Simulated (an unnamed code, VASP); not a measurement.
# Cross-check of H9C7 (C wire along [111], 14 atoms a period, H-terminated) between VASP and the unnamed code, part 2 of 2

Aim: how closely do two programs agree when they are given the same cell, functional and k mesh? Of the first pair: The structure shown is the start of the unnamed-code relaxation below; VASP solves that cell, so the two are compared at the walk's first step.

VASP 6.6.1 and the unnamed code.

So far. Step 4 (Comparison): The forces differ by 11 meV/Å r.m.s., which is 3.3 % of the r.m.s. force of 0.335 eV/Å (both taken over all components). Step 5 (unnamed code: relaxation, PBE): This is the run of step 2 again, met here at its other cell.

**6. VASP: single point, PBE, cell relaxed in part, pair 2**

Level of this step: PBE; plane waves and PAW (C, H) (VASP).

The same cell, functional, mesh and smearing now go to VASP, with its own data sets.

Input file INCAR:

```
SYSTEM = H9C7
PREC = Accurate
ENCUT = 600
EDIFF = 1E-06
NELM = 120
ISMEAR = -1
SIGMA = 0.05
LREAL = Auto
ALGO = Normal
GGA = PE
NBANDS = 60
LORBIT = 11
LWAVE = .FALSE.
LCHARG = .FALSE.
ISIF = 2
LASPH = .TRUE.
GGA_COMPAT = .FALSE.
EFERMI = MIDGAP
KPAR = 4
```

Input file POSCAR:

```
H9C7
1.0
   11.1530000000      0.0000000000      0.0000000000
    0.0000000000     11.8270000000      0.0000000000
    0.0000000000      0.0000000000      6.3617670427
C H
14 18
Direct
    0.5000145050      0.5000008751      0.0001241724
    0.5000145050      0.4999991249      0.2498758276
    0.3882543181      0.4391545236      0.3403834851
    0.5000145050      0.6216935209      0.3403871586
    0.6117746919      0.4391545236      0.3403834851
    0.3883336557      0.4391943751      0.5817276545
    0.5000145050      0.6216084694      0.5817342504
    0.6116953543      0.4391943751      0.5817276545
    0.3883336557      0.5608056249      0.6682723455
    0.5000145050      0.3783915306      0.6682657496
    0.6116953543      0.5608056249      0.6682723455
    0.3882543181      0.5608454764      0.9096165149
    0.5000145050      0.3783064791      0.9096128414
    0.6117746919      0.5608454764      0.9096165149
    0.3057790041      0.4805600909      0.2846148063
    0.3850349972      0.3510977942      0.2846030937
    0.4207539702      0.6683487659      0.2846118031
    0.5792750398      0.6683487659      0.2846118031
    0.6149940128      0.3510977942      0.2846030937
    0.6942500059      0.4805600909      0.2846148063
    0.3072094776      0.6049638808      0.6120068727
    0.5000145050      0.2900572077      0.6120000187
    0.6928195324      0.6049638808      0.6120068727
    0.3072094776      0.3950361192      0.6379931273
    0.5000145050      0.7099427923      0.6379999813
    0.6928195324      0.3950361192      0.6379931273
    0.3057790041      0.5194399091      0.9653851937
    0.3850349972      0.6489022058      0.9653969063
    0.4207539702      0.3316512341      0.9653881969
    0.5792750398      0.3316512341      0.9653881969
    0.6149940128      0.6489022058      0.9653969063
    0.6942500059      0.5194399091      0.9653851937
```

Input file KPOINTS:

```
Automatic mesh
0
Gamma
1 1 13
0 0 0
```

PAW data sets: C and H (PBE family, release 64).

The run is started by

```
$ mpirun -np 4 vasp_std
```

The log of the run:

```text
[... set-up lines as in an earlier step ...]
 entering main loop
       N       E                     dE             d eps       ncg     rms          rms(c)
DAV:   1     0.590236867378E+03    0.59024E+03   -0.27767E+04   840   0.102E+03
DAV:   2    -0.886793677924E+02   -0.67892E+03   -0.63923E+03  1232   0.225E+02
DAV:   3    -0.206355758598E+03   -0.11768E+03   -0.11703E+03  1064   0.972E+01
DAV:   4    -0.210664508287E+03   -0.43087E+01   -0.42984E+01  1216   0.235E+01
[...]
DAV:  20    -0.193710307064E+03   -0.18199E-04   -0.28161E-06   840   0.428E-03    0.555E-04
DAV:  21    -0.193710308539E+03   -0.14747E-05   -0.27263E-07   872   0.165E-03    0.451E-04
DAV:  22    -0.193710309185E+03   -0.64604E-06   -0.10426E-07   712   0.102E-03
   1 F= -.19371031E+03 E0= -.19371031E+03  d E =-.229553E-20
```

Hardware: 4 MPI ranks of Intel Xeon 6975P-C (Granite Rapids), shared host.

OUTCAR, selected parts (step 6):

```text
  Total       -0.0700262     -0.0813911     -0.0525562      0.0000000     -0.0008605      0.0000000
  in kB       -0.1336987     -0.1553973     -0.1003438      0.0000000     -0.0016429      0.0000000
  external PRESSURE =      -0.1298133 kB  Pullay stress =       0.0000000 kB

 POSITION                                       TOTAL-FORCE (eV/Angst)
 -----------------------------------------------------------------------------------
      5.57666      5.91351      0.00079         0.000000     -0.000153      0.013113
      5.57666      5.91349      1.58965         0.000000      0.000153     -0.013113
      4.33020      5.19388      2.16544         0.002888      0.002003     -0.007099
      5.57666      7.35277      2.16546         0.000000     -0.005174     -0.008308
      6.82312      5.19388      2.16544        -0.002888      0.002003     -0.007099
      4.33109      5.19435      3.70082        -0.003795     -0.001816      0.004686
      5.57666      7.35176      3.70086         0.000000      0.002448      0.005030
      6.82224      5.19435      3.70082         0.003795     -0.001816      0.004686
      4.33109      6.63265      4.25139        -0.003795      0.001816     -0.004686
      5.57666      4.47524      4.25135         0.000000     -0.002448     -0.005030
      6.82224      6.63265      4.25139         0.003795      0.001816     -0.004686
      4.33020      6.63312      5.78677         0.002888     -0.002003      0.007099
      5.57666      4.47423      5.78674         0.000000      0.005174      0.008308
      6.82312      6.63312      5.78677        -0.002888     -0.002003      0.007099
[...]
-----------------------------------------------------------------------------------
    total drift:                                0.000000     -0.000000     -0.000000

  FREE ENERGIE OF THE ION-ELECTRON SYSTEM (eV)
  ---------------------------------------------------
  free  energy   TOTEN  =      -193.7103091846 eV

  energy  without entropy=     -193.7103091846  energy(sigma->0) =     -193.71030918

[... 1 part as in an earlier step ...]

[... 2 further parts left out ...]
[key lines of the parts left out:]
E-fermi :  -1.9558
```

**7. Differences**

What differs besides the data sets and the points named for the pairs above, as far as they apply: the cutoff is 420 eV in the unnamed code and 600 eV in VASP (PREC = Accurate, projectors in real space); the unnamed code's pressure holds a Pulay correction, VASP's none. Total energies have different zeros and are not compared.

The two programs side by side:

```csv
quantity,unnamed code,VASP,difference
pressure (GPa),0.00,-0.01,+0.02
gap on the k mesh (eV),4.762,4.764,-0.003
```

The largest component of a force difference here is 19 meV/Å. A gap on the mesh is an upper bound, since the band edges may lie between its points.

**8. Results**

```json
{"r.m.s. force difference (single point, PBE, start cell, pair 1)": "3.3 % of the r.m.s. force", "difference in gap on the k mesh (single point, PBE, cell relaxed in part, pair 2)": "-0.0025 eV", "r.m.s. force difference (single point, PBE, cell relaxed in part, pair 2)": "9.0 meV/Å"}
```

**Reading.** The r.m.s. force difference is 3.3 % of the r.m.s. force (single point, PBE, start cell, pair 1), beyond the 3 % picked in this series as the mark of a large difference. How closely two codes agree says nothing of how well the functional describes the real material.

[Lines on the potential files, build, host, timing and source positions are cut from VASP's logs without a mark.]

[Logs are printed without paths, hosts, clocks, repeated set-up lines and the standing remarks that a program may print on its own settings, such as how far it seeks lower states.]

[Hosts, paths, dates, database ids (printed as entryN), source tags and the programs' standing remarks are cut or masked in the printed files.]

[VASP runs that did not converge can be left out without a line of their own.]
